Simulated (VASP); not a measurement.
```
CELL_PARAMETERS angstrom
      2.76018     0.00000     0.00000
     -0.92006     2.60232     0.00000
      0.00000     0.00000    30.90476
ATOMIC_POSITIONS crystal
  W  0.50000 0.50000 0.28123
  W  0.00000 0.00000 0.35415
  W  0.50000 0.50000 0.42708
  W  0.00000 0.00000 0.50000
  W  0.50000 0.50000 0.57292
  W  0.00000 0.00000 0.64585
  W  0.50000 0.50000 0.71877
```

Method: PBE GGA, VASP's PBE PAW potentials (set 64) (plane waves; VASP). Run with PREC = Normal, EDIFF = 1E-5, 400 eV cut-off, 11×11×1 Γ-centred mesh, first-order Methfessel-Paxton smearing of 0.10 eV, potentials W_sv.

**Question.** The ions are relaxed. Give the cell that the relaxation ends in.

**Answer.** 
```
CELL_PARAMETERS angstrom
      2.76018     0.00000     0.00000
     -0.92006     2.60232     0.00000
      0.00000     0.00000    30.90476
ATOMIC_POSITIONS crystal
  W  0.50000 0.50000 0.28401
  W  0.00000 0.00000 0.35424
  W  0.50000 0.50000 0.42720
  W  0.00000 0.00000 0.50000
  W  0.50000 0.50000 0.57280
  W  0.00000 0.00000 0.64576
  W  0.50000 0.50000 0.71599
```

**Question.** How much energy does the relaxation gain?

**Answer.** The energy (σ→0) changes by -9.3 meV/atom, in 11 ionic steps.

The cell is a thin slab with vacuum, built from W (bcc): (110) face.
